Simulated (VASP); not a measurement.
A convergence study with VASP on As (a7): a few settings are varied, all else stays as given below, so the limit is that of these other settings. The cell's lengths are 1 % over those of the tabulated start and one atom is moved, so it is off equilibrium.

```
As
1.0
    3.71717    -1.89880     0.00000
    3.71717     1.89880     0.00000
    2.74722     0.00000     3.14254
As
2
Direct
  0.22700   0.22700   0.22700
  0.78115   0.78115   0.77300
```

Method: PBE GGA, VASP's PBE PAW potentials (set 64) (plane waves; VASP). The last row used: 550 eV cut-off, 10×10×10 Γ-centred mesh, first-order Methfessel-Paxton smearing of 0.10 eV, potentials As.

| setting | E (eV/atom) | pressure (GPa) | largest force (eV/Å) | electronic steps |
|---|---|---|---|---|
| ALGO = Normal, EDIFF = 1E-2 | -4.6612 | 2.47 | 0.631 | 7 |
| ALGO = Normal, EDIFF = 1E-3 | -4.6612 | 2.57 | 0.616 | 8 |
| ALGO = Normal, EDIFF = 1E-4 | -4.6612 | 2.62 | 0.623 | 9 |
| ALGO = Normal, EDIFF = 1E-5 | -4.6613 | 2.62 | 0.624 | 10 |
| ALGO = Normal, EDIFF = 1E-6 | -4.6613 | 2.62 | 0.623 | 11 |
| ALGO = Normal, EDIFF = 1E-7 | -4.6613 | 2.61 | 0.624 | 12 |
| ALGO = Normal, EDIFF = 1E-8 | -4.6613 | 2.61 | 0.624 | 14 |
| ALGO = Normal, EDIFF = 1E-9 | -4.6613 | 2.61 | 0.624 | 15 |
| ALGO = Fast, EDIFF = 1E-2 | -4.6612 | 2.50 | 0.654 | 7 |
| ALGO = Fast, EDIFF = 1E-3 | -4.6612 | 2.65 | 0.623 | 8 |
| ALGO = Fast, EDIFF = 1E-4 | -4.6612 | 2.61 | 0.623 | 9 |
| ALGO = Fast, EDIFF = 1E-5 | -4.6613 | 2.62 | 0.624 | 10 |
| ALGO = Fast, EDIFF = 1E-6 | -4.6613 | 2.62 | 0.624 | 11 |
| ALGO = Fast, EDIFF = 1E-7 | -4.6613 | 2.61 | 0.624 | 14 |
| ALGO = Fast, EDIFF = 1E-8 | -4.6613 | 2.61 | 0.624 | 14 |
| ALGO = Fast, EDIFF = 1E-9 | -4.6613 | 2.61 | 0.624 | 17 |
| ALGO = All, EDIFF = 1E-2 | -4.6609 | 2.58 | 0.614 | 7 |
| ALGO = All, EDIFF = 1E-3 | -4.6612 | 2.64 | 0.620 | 8 |
| ALGO = All, EDIFF = 1E-4 | -4.6612 | 2.62 | 0.622 | 9 |
| ALGO = All, EDIFF = 1E-5 | -4.6613 | 2.61 | 0.623 | 10 |
| ALGO = All, EDIFF = 1E-6 | -4.6613 | 2.61 | 0.624 | 12 |
| ALGO = All, EDIFF = 1E-7 | -4.6613 | 2.61 | 0.624 | 13 |
| ALGO = All, EDIFF = 1E-8 | -4.6613 | 2.61 | 0.624 | 13 |
| ALGO = All, EDIFF = 1E-9 | -4.6613 | 2.61 | 0.624 | 14 |

Left out are rungs that failed or repeat a setting and relaxations that didn't move; long series are thinned to 24 rows.

The compound is As in the a7 structure. The cell was not relaxed at this level, it is distorted from the ideal structure.
